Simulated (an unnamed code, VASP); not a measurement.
# Cross-check of TiO2 between VASP and the unnamed code, part 2 of 3

One calculation is typed for both programs; each brings its own data sets. How far apart do they land? The cell is taken from a series of runs on this material, whose earlier steps may have relaxed, scaled, displaced or heated it; both programs get it as it stands.

VASP 6.6.1 and the unnamed code.

So far: Starting point; VASP: zone-centre phonons, PBE, pair 1.

**3. The unnamed code: zone-centre phonons, PBE, pair 1**

Level of this step: the unnamed code beside VASP: Kohn-Sham DFT, plane waves, PBE (unnamed code).

The unnamed code runs on its PAW soft_1 files.

The same cell, functional and mesh now go to the unnamed code, which takes its cutoff from its data sets.

Contents of input.yaml:

```yaml
crystal:
  lattice:
    - [2.9104668653, 0.0, 0.0]
    - [-1.4552334326, 2.5205382422, 0.0]
    - [0.0, 0.0, 28.7]
  atoms:
    - { symbol: Ti, position: [0.3333333333, 0.6666666667, 0.3484320557] }
    - { symbol: O, position: [0.6666666667, 0.3333333333, 0.3875563117] }
    - { symbol: O, position: [0.6666666667, 0.3333333333, 0.3093077998] }
  periodic: [true, true, false]
kpoints:
  mp_grid: { grid: [12, 12, 1] }
hamiltonian:
  xc: pbe
  pseudopotentials: { kind: paw, paw: { folder: soft_1 } }
scf:
  occupations: { method: fixed }
output:
  eigenvalues: true
phonons:
  method: dfpt
```

The run is started by

```console
dft run input.yaml --threads 4 --pin off --max-ram 16384MiB --backend cpu --events-out ev --progress --plain --runs-dir out
```

Numbers of over 12 decimals in the logs are rounded to 6 here.

Log:

```text
Warning: crystal.symmetry: narrowed to the stabiliser of the run's FFT grids — unitary ops 12 → 6. A phonons.method: dfpt run fills in the rows of the dynamical matrix that it does not solve by its symmetry operations, which is exact only for operations that map its FFT grids onto themselves: filled in by any other, the frequencies could depend on the order in which like atoms are typed, or, by more than the grids' own error, on where the crystal sits among the grids' points. Excluded: 6 operations. The run can therefore solve more perturbations, solve them on more k-points, or both, and cost more. [rest of the remark cut]
Engine: dft, aarch64-unknown-linux-gnu
Pseudopotentials: kind: paw
Pseudopotential: Ti, paw, valence charge 12, recommended cutoff 420 eV (normal), soft_1/Ti.paw
Pseudopotential: O, paw, valence charge 6, recommended cutoff 420 eV (normal), soft_1/O.paw
Functional definition: PBE
  parameter kappa = 0.804
  parameter beta = 0.066725
  exchange = pbe_x(kappa = kappa, mu = beta*pi^2/3)
  correlation = pbe_c(beta = beta)
Crystal: 3 atoms, lattice volume = 210.542 Å³
Basis set: ecut = 420 eV, 4091 PW (Γ), exchange–correlation on 40×40×384 points (8 copies of the dense FFT grid, shifted against one another)
Bands: 16, of which v1, the nominal top of the filled ones, is band 12 counted from 1 (11 counted from 0)
Symmetry: 12 space group operations
k-points: 43 of 144 (irreducible under 2 space group operations, time reversal used)
Non-local potential: Ti, projectors of the file, l = 0: 3, l = 1: 2, l = 2: 3, l = 3: 1
Non-local potential: O, projectors of the file, l = 0: 2, l = 1: 2, l = 2: 1
PAW form: soft (Blöchl's): semilocal exchange-correlation on the pseudo side does not see the compensation charge
PAW one-centre angular grid: Ti, 590 points (default); XC on 64 Gauss nodes
PAW one-centre angular grid: O, 110 points (default); XC on 64 Gauss nodes
Initial density: superposition of atomic densities (neutral atoms: chi_scale 0, normalization atom)
Initial wavefunctions: pseudopotential atomic-orbital guess
Functional: x = pbe(κ = 0.804, μ = 0.219515), c = pbe(β = 0.066725)
SCF iter   1: F=—  HF=-3641.208111 eV  |F-HF|=—  |Δ(HF+E_count)|=         —  Δρ=9.14e-2  dr2=2.00e1  ethr=3.10e-3  ⟨swp⟩=7.0  Hψ=4238  notcnv=0  defer=36
preconditioner: auto → none  [insulator: Δε(μ)=4.608 eV  Ē_g=12.596 eV  n_scr=16 (ndim 8)  ℏωp=10.2 eV  f_vac=0.796  ε∞_Penn≈1.7]
SCF iter   2: F=—  HF=-3653.397253 eV  |F-HF|=—  |Δ(HF+E_count)|=    1.22e1  Δρ=2.85e-1  dr2=2.21e2  ethr=3.10e-3  ⟨swp⟩=6.7  Hψ=3253  notcnv=0  defer=68  recentre
SCF iter   3: F=—  HF=-3638.614144 eV  |F-HF|=—  |Δ(HF+E_count)|=    1.48e1  Δρ=5.66e-2  dr2=8.59e0  ethr=3.10e-3  ⟨swp⟩=5.5  Hψ=2805  notcnv=0  defer=53
SCF iter   4: F=—  HF=-3637.179553 eV  |F-HF|=—  |Δ(HF+E_count)|=    1.43e0  Δρ=2.18e-2  dr2=1.24e0  ethr=3.10e-3  ⟨swp⟩=3.5  Hψ=1922  notcnv=0  defer=41
SCF iter   5: F=—  HF=-3637.124735 eV  |F-HF|=—  |Δ(HF+E_count)|=   5.48e-2  Δρ=1.99e-2  dr2=1.06e0  ethr=3.10e-3  ⟨swp⟩=3.6  Hψ=1777  notcnv=0  defer=54
SCF iter   6: F=—  HF=-3637.037343 eV  |F-HF|=—  |Δ(HF+E_count)|=   8.74e-2  Δρ=1.41e-2  dr2=5.66e-1  ethr=3.10e-3  ⟨swp⟩=2.9  Hψ=1313  notcnv=0  defer=64
SCF iter   7: F=—  HF=-3636.976094 eV  |F-HF|=—  |Δ(HF+E_count)|=   6.12e-2  Δρ=8.45e-3  dr2=2.04e-1  ethr=2.36e-3  ⟨swp⟩=2.2  Hψ=973  notcnv=0  defer=37
SCF iter   8: F=—  HF=-3636.957135 eV  |F-HF|=—  |Δ(HF+E_count)|=   1.90e-2  Δρ=1.13e-3  dr2=3.40e-3  ethr=8.50e-4  ⟨swp⟩=2.4  Hψ=1262  notcnv=0  defer=43
SCF iter   9: F=—  HF=-3636.957914 eV  |F-HF|=—  |Δ(HF+E_count)|=   7.79e-4  Δρ=1.30e-3  dr2=5.30e-3  ethr=1.42e-5  ⟨swp⟩=4.1  Hψ=1515  notcnv=0  defer=86
SCF iter  10: F=—  HF=-3636.957289 eV  |F-HF|=—  |Δ(HF+E_count)|=   6.25e-4  Δρ=6.43e-4  dr2=6.72e-4  ethr=1.42e-5  ⟨swp⟩=2.3  Hψ=1002  notcnv=0  defer=86
SCF iter  11: F=—  HF=-3636.957112 eV  |F-HF|=—  |Δ(HF+E_count)|=   1.77e-4  Δρ=1.72e-4  dr2=6.14e-5  ethr=2.80e-6  ⟨swp⟩=3.6  Hψ=1469  notcnv=0  defer=83
SCF iter  12: F=—  HF=-3636.957098 eV  |F-HF|=—  |Δ(HF+E_count)|=   1.47e-5  Δρ=1.17e-5  dr2=3.75e-7  ethr=2.56e-7  ⟨swp⟩=3.3  Hψ=1448  notcnv=0  defer=84
SCF iter  13: F=—  HF=-3636.957175 eV  |F-HF|=—  |Δ(HF+E_count)|=   7.71e-5  Δρ=1.57e-6  dr2=3.61e-9  ethr=1.56e-9  ⟨swp⟩=4.0  Hψ=1516  notcnv=0  defer=73
SCF iter  14: F=—  HF=-3636.957175 eV  |F-HF|=—  |Δ(HF+E_count)|=   7.79e-9  Δρ=8.48e-7  dr2=1.44e-9  ethr=1.50e-11  ⟨swp⟩=3.4  Hψ=1513  notcnv=0  defer=73
SCF iter  15: F=—  HF=-3636.957175 eV  |F-HF|=—  |Δ(HF+E_count)|=  3.54e-10  Δρ=3.02e-7  dr2=1.88e-10  ethr=5.99e-12  ⟨swp⟩=3.7  Hψ=1526  notcnv=0  defer=72
SCF iter  16: F=-3636.957175 eV  HF=-3636.957175 eV  |F-HF|=2.59e-11  |Δ(HF+E_count)|=  5.91e-12  Δρ=6.15e-8  dr2=3.73e-12  ethr=1.00e-12  ⟨swp⟩=16.0  Hψ=6071  notcnv=0
SCF 1 converged in 16 iterations: F = -3636.957175 eV  dr2 = 3.73e-12
  greatest PAW one-centre occupation: 0.999 electrons in one spin orbital (limit 2), on the Ti atom at site 0 (counted from 0), in its partial waves of l = 0
DFPT response loops at Γ: preconditioner auto → none (the input reference at scf.mixing.eps_inf says where Resta's filter doesn't serve); β = 0.50; Broyden in place of MSR1
SCF converged after 16 iterations
Free energy (F): -3636.957175 eV
Harris-Foulkes:  -3636.957175 eV  (|F-HF|=2.59e-11)
Internal energy: -3636.957175 eV  (E = F + TS)
E sigma→0 (E₀):  -3636.957175 eV
Fermi energy:    -8.461278 eV
--- Per-component energies (eV) ---
  E_band       = -612.031744
  E_kinetic    = 613.791878
  E_local      = -45036.719827  (includes V_loc(G=0)·N_el)
  E_nonlocal   = 162.176239
  E_hartree    = 22116.348227
  E_xc         = -259.458732
  E_vxc        = -328.255105  (∫ρ·V_xc dr)
  E_paw        = -1364.428016  (= ΣΔE_a)
  E_vpaw       = -255.722825  (= ΣTr[D̂ρ^β])
  E_aug_tail   = 0.001433  (compensation charges beyond the density's cutoff)
  E_ewald      = 20131.331624
  E_smearing   = -0.000000  (= −TS)
  E_closure    = 0.000000  (closes the sum)
  Σ components = -3636.957175   (vs F -3636.957175, Δ=0.00e0)
--- Band table (eV; the first three rows and the last of 43) ---
  k-point 0: bands = [... 8 lower, -11.4253, -10.0871, -10.0871, -8.6711, -5.3999, -4.4114, -4.4114, -4.3281]
  k-point 1: bands = [... 8 lower, -11.3426, -10.2445, -10.1888, -8.5929, -5.6240, -4.4704, -4.3628, -4.2903]
  k-point 2: bands = [... 8 lower, -11.1138, -10.6007, -10.4466, -8.4948, -6.1374, -4.5088, -4.4523, -4.1358]
  k-point 42: bands = [... 8 lower, -11.4968, -10.7528, -10.4705, -8.6639, -7.3123, -5.1154, -4.0211, -3.9832]
--- Phonons (Γ-DFPT): 6 representative perturbations + reference, on 43 of 144 k-points (Σ response iterations 34) ---
  ASR residual: 9.216e-5 → 0.000e0 eV/Å²; symmetrization residual: 1.294e-5 eV/Å²
  The last average, over the group as it would stand without the narrowing to the FFT grids, took up to 9.972e-7 eV/Å² of the zone centre's force constants
  ASR residual per site (eV/Å²): 4.74e-5 4.65e-5 9.22e-5
  Γ frequencies (cm⁻¹): -319.00 -319.00 0.00 0.00 0.00 389.23 389.23 585.28 715.28
  non-analytic LO–TO correction: not included (Born effective charges unavailable; polar crystals: no LO–TO splitting at Γ)
```

The job ended after 52 s (4 threads of Arm Neoverse N1, shared host; peak memory 0.85 GiB).

**4. Comparison**

Known differences besides the potentials themselves: fixed occupations in the unnamed code, narrow Gaussian smearing in VASP; the unnamed code cuts the interaction across the vacuum, VASP repeats the sheet without a dipole correction; the cutoff is 420 eV in the unnamed code and 600 eV in VASP. Total energies have different zeros and are not compared.

Compared:

```
                                                   quantity  unnamed   VASP  difference
optical mode 1 to 2 (imaginary, printed as negative) (cm⁻¹)  -319.0  -317.7        -1.3
                                 optical mode 3 to 4 (cm⁻¹)   389.2   394.6     -1.35 %
                                      optical mode 5 (cm⁻¹)   585.3   583.1     +0.38 %
                                      optical mode 6 (cm⁻¹)   715.3   715.5     -0.03 %
```

Modes are paired by rising frequency, not by their patterns, so a pair may set unlike modes beside each other; they are those without the splitting of longitudinal modes. Where the cell holds vacuum, a pressure given here is an average over it and none of the material.

**5. The unnamed code: zone-centre phonons, PBE, pair 2**

Second derivatives magnify differences that forces hide, and they need a tight electronic threshold.

The cell is taken from a series of runs on this material, whose earlier steps may have relaxed, scaled, displaced or heated it; both programs get it as it stands.

input.yaml, the sections that differ from step 3:

```yaml
crystal:
  lattice:
    - [2.9392833689, 0.0, 0.0]
    - [-1.4696416844, 2.495582418, 0.0]
    - [0.0, 0.0, 28.7]
  atoms:
    - { symbol: Ti, position: [0.3335720054, 0.6671440108, 0.3484320557] }
    - { symbol: O, position: [0.6665473306, 0.3330946612, 0.3875579793] }
    - { symbol: O, position: [0.6665473306, 0.3330946612, 0.3093061321] }
  periodic: [true, true, false]
# kpoints, hamiltonian, scf, output, phonons: as in step 3
```

Log:

```text
[...]
Crystal: 3 atoms, lattice volume = 210.521 Å³
Basis set: ecut = 420 eV, 4083 PW (Γ), exchange–correlation on 40×40×384 points (8 copies of the dense FFT grid, shifted against one another)
Bands: 16, of which v1, the nominal top of the filled ones, is band 12 counted from 1 (11 counted from 0)
Symmetry: 4 space group operations
[...]
k-point 2: bands = [... 8 lower, -11.1817, -10.5978, -10.4733, -8.4899, -6.1372, -4.5010, -4.4744, -4.0858]
  k-point 42: bands = [... 8 lower, -11.4921, -10.7665, -10.4200, -8.6852, -7.2946, -5.1688, -4.0058, -3.9662]
[...]
ASR residual: 7.184e-5 → 0.000e0 eV/Å²; symmetrization residual: 5.604e-6 eV/Å²
[...]
ASR residual per site (eV/Å²): 3.98e-5 7.18e-5 5.04e-5
  Γ frequencies (cm⁻¹): -321.50 -316.29 0.00 0.00 0.00 386.44 391.92 585.80 715.39
[...]
[key lines of the parts left out:]
SCF converged after 17 iterations
Free energy (F): -3636.953240 eV
Fermi energy:    -8.455882 eV
```

Wall time 75 s (4 threads of Arm Neoverse N1, shared host); peak memory 0.85 GiB.

**6. VASP: zone-centre phonons, PBE, pair 2**

The same cell, functional and mesh now go to VASP, with its own data sets.

Contents of INCAR:

```
SYSTEM = TiO2
PREC = Accurate
ENCUT = 600
EDIFF = 1E-08
NELM = 120
ISMEAR = 0
SIGMA = 0.01
LREAL = .FALSE.
ALGO = Normal
GGA = PE
NBANDS = 18
LASPH = .TRUE.
LORBIT = 11
LWAVE = .FALSE.
LCHARG = .FALSE.
ISIF = 2
IBRION = 8
GGA_COMPAT = .FALSE.
EFERMI = MIDGAP
NELMDL = -8
KPAR = 2
```

Contents of POSCAR:

```
TiO2
1.0
    2.9392833689      0.0000000000      0.0000000000
   -1.4696416844      2.4955824180      0.0000000000
    0.0000000000      0.0000000000     28.7000000000
Ti O
1 2
Direct
    0.3335720054      0.6671440108      0.3484320557
    0.6665473306      0.3330946612      0.3875579793
    0.6665473306      0.3330946612      0.3093061321
```

Contents of KPOINTS:

```
Automatic mesh
0
Gamma
12 12 1
0 0 0
```

The projector-augmented-wave data sets are Ti_sv and O (PBE family, release 64).

The run is started by

```console
mpirun -np 2 vasp_std
```

Log:

```text
[... set-up lines as in an earlier step ...]
 entering main loop
       N       E                     dE             d eps       ncg     rms          rms(c)
DAV:   1     0.239590970934E+03    0.23959E+03   -0.12361E+04  1892   0.118E+03
DAV:   2     0.513036584051E+01   -0.23446E+03   -0.22616E+03  2108   0.304E+02
DAV:   3    -0.319919153591E+02   -0.37122E+02   -0.36877E+02  2366   0.124E+02
DAV:   4    -0.334281491820E+02   -0.14362E+01   -0.14341E+01  2196   0.239E+01
[...]
DAV:  29    -0.251318545839E+02   -0.64792E-07   -0.24249E-09  1144   0.525E-04    0.427E-05
DAV:  30    -0.251318546038E+02   -0.19893E-07   -0.95426E-11   994   0.170E-04    0.131E-05
DAV:  31    -0.251318546122E+02   -0.84765E-08    0.97102E-11   976   0.755E-05
   1 F= -.25131855E+02 E0= -.25131855E+02  d E =0.000000E+00
 Linear response reoptimize wavefunctions to high precision
DAV:   1    -0.251318546163E+02   -0.40041E-08    0.16073E-10  1022   0.373E-05
DAV:   2    -0.251318546162E+02    0.49113E-10    0.18283E-10   992   0.167E-05
 Linear response DOF=           6
 Linear response progress:
[...]
RMM:  16    -0.357765891803E+00   -0.29741E-07   -0.61521E-08  4001   0.155E-04    0.498E-06
RMM:  17    -0.357765860602E+00    0.31200E-07    0.45432E-08  3764   0.964E-05    0.554E-06
RMM:  18    -0.357765857437E+00    0.31654E-08   -0.21775E-08  4006   0.551E-05    0.321E-06
 first order change of Fermi-energy   0.28104E+00
 force on displaced ion       2 direction 2 :   0.000   0.224  -0.428
 Linear response progress:
  Degree of freedom:   6/  6
       N       E                     dE             d eps       ncg     rms          rms(c)
RMM:   1    -0.423461907702E+00   -0.42346E+00    0.12376E-01  3341   0.380E+00
RMM:   2    -0.406468580447E+00    0.16993E-01   -0.15630E-02  2996   0.908E-01    0.273E-01
RMM:   3    -0.407415374151E+00   -0.94679E-03   -0.22123E-03  3046   0.297E-01    0.160E-01
RMM:   4    -0.408152813925E+00   -0.73744E-03   -0.14730E-03  2911   0.269E-01    0.142E-01
[...]
RMM:  22    -0.408321976144E+00    0.73372E-07   -0.72328E-08  3304   0.814E-05    0.165E-05
RMM:  23    -0.408321960311E+00    0.15834E-07   -0.56281E-08  3682   0.516E-05    0.305E-06
RMM:  24    -0.408321957019E+00    0.32916E-08   -0.59012E-08  3557   0.297E-05    0.519E-06
 first order change of Fermi-energy  -0.21274E+01
 force on displaced ion       2 direction 3 :  -0.000  -0.363 -21.075
 Linear response finished
```

From OUTCAR (step 6):

```text
  Total       -1.3412994     -0.5332931      0.0668341     -0.0000000      0.0000000      0.0000000
  in kB      -10.2080088     -4.0586473      0.5086436     -0.0000000      0.0000000      0.0000000
  external PRESSURE =      -4.5860042 kB  Pullay stress =       0.0000000 kB

 POSITION                                       TOTAL-FORCE (eV/Angst)
 -----------------------------------------------------------------------------------
      0.00000      1.66491     10.00000        -0.000000     -0.008787     -0.000000
      1.46964      0.83127     11.12291         0.000000      0.004393      0.065892
      1.46964      0.83127      8.87709         0.000000      0.004393     -0.065892
 -----------------------------------------------------------------------------------
    total drift:                                0.000000     -0.000113      0.000045

[... 2 further parts left out ...]
```

**7. Differences**

The two programs side by side:

```
                                              quantity  unnamed   VASP  difference
optical mode 1 (imaginary, printed as negative) (cm⁻¹)  -321.5  -320.4        -1.1
optical mode 2 (imaginary, printed as negative) (cm⁻¹)  -316.3  -315.0        -1.3
                                 optical mode 3 (cm⁻¹)   386.4   391.5     -1.29 %
                                 optical mode 4 (cm⁻¹)   391.9   397.5     -1.40 %
                                 optical mode 5 (cm⁻¹)   585.8   584.2     +0.28 %
                                 optical mode 6 (cm⁻¹)   715.4   715.6     -0.03 %
```

Modes are paired by rising frequency, not by their patterns, so a pair may set unlike modes beside each other; they are those without the splitting of longitudinal modes. Where the cell holds vacuum, a pressure given here is an average over it and none of the material.

(Part 2 of 3 ends here.)

[Lines on the potential files, build, host, timing and source positions are cut from VASP's logs without a mark.]

[Logs are printed without paths, hosts, clocks, repeated set-up lines and the standing remarks that a program may print on its own settings, such as how far it seeks lower states.]

[Hosts, paths, dates, database ids (printed as entryN), source tags and the programs' standing remarks are cut or masked in the printed files.]

[VASP runs that did not converge can be left out without a line of their own.]
